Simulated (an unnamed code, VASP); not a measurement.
**NiTeS: VASP beside the unnamed code**

INCAR

```
SYSTEM = NiTeS
  PREC = Accurate
  ENCUT = 520
  EDIFF = 1E-6
  ISMEAR = 0
  SIGMA = 0.1
  LREAL = .FALSE.
  LASPH = .TRUE.
  NELM = 100
  ALGO = Normal
  ISIF = 2
  LWAVE = .FALSE.
  LCHARG = .FALSE.
  LDIPOL = .TRUE.
  IDIPOL = 3
  DIPOL = 0.5 0.5 0.298
  GGA = PE
  IVDW = 12
  NBANDS = 18
```

The input KPOINTS:

```
regular mesh
0
G
  9 9 1
  0 0 0
```

Contents of POSCAR:

```
NiTeS
1.0
    3.4642021549      0.0000000000      0.0000000000
   -1.7321010775      3.0000870700      0.0000000000
    0.0000000000      0.0000000000     18.1709593839
Ni S Te
1 1 1
Direct
    0.0000000000      0.0000000000      0.3069561005
    0.3333333333      0.6666666667      0.3671220238
    0.6666666667      0.3333333333      0.2201314700
```

Input for the unnamed code:

```yaml
crystal:
  lattice:
    - [3.4642021549, 0.0, 0.0]
    - [-1.7321010775, 3.00008707, 0.0]
    - [0.0, 0.0, 18.1709593839]
  atoms:
    - { symbol: Ni, position: [0.0, 0.0, 0.3069561005] }
    - { symbol: S, position: [0.3333333333, 0.6666666667, 0.3671220238] }
    - { symbol: Te, position: [0.6666666667, 0.3333333333, 0.22013147] }
basis:
  ecutwfc: 420
kpoints:
  mp_grid: { grid: [9, 9, 1] }
hamiltonian:
  xc: pbe
  dispersion: d3bj
scf:
  occupations: { method: gaussian, width: 0.1 }
output:
  forces: true
  eigenvalues: true
efield:
  axis: 3
  dipole_correction: true
  ramp_width: 0.04
```

Alike in both runs: task single point; functional PBE; dispersion D3(BJ); k mesh 9 × 9 × 1; occupations gaussian, width 0.1 eV; no spin polarisation.

```csv
,VASP,unnamed code
version,VASP 6.6.1,unnamed code
potentials or method,"VASP PAW PBE potentials, release 64 (Ni, S, Te)","scalar-relativistic, plane waves, PAW"
plane-wave cutoff (eV),520,420
valence electrons in the cell,22,40
```

```tsv
	VASP	unnamed code	unnamed code less VASP
gap on the k mesh at the Fermi level (eV)	none	none	-
rms of the force components (eV/Å)	0.041	0.031	-0.0098
work function, face that differs most (eV)	5.70	5.84	+0.138
```

Atom by atom the forces differ by 0.010 eV/Å (rms over components). A gap of «none» marks a metal or a gap that the smearing closes. The two sets of potentials don't hold the same shells in valence.

Caveats: the run has no spin polarisation. Spin-orbit coupling is left out, which matters for the levels of Te. Spin polarisation is off, so any magnetic state and its effect on volume and gap are missing.
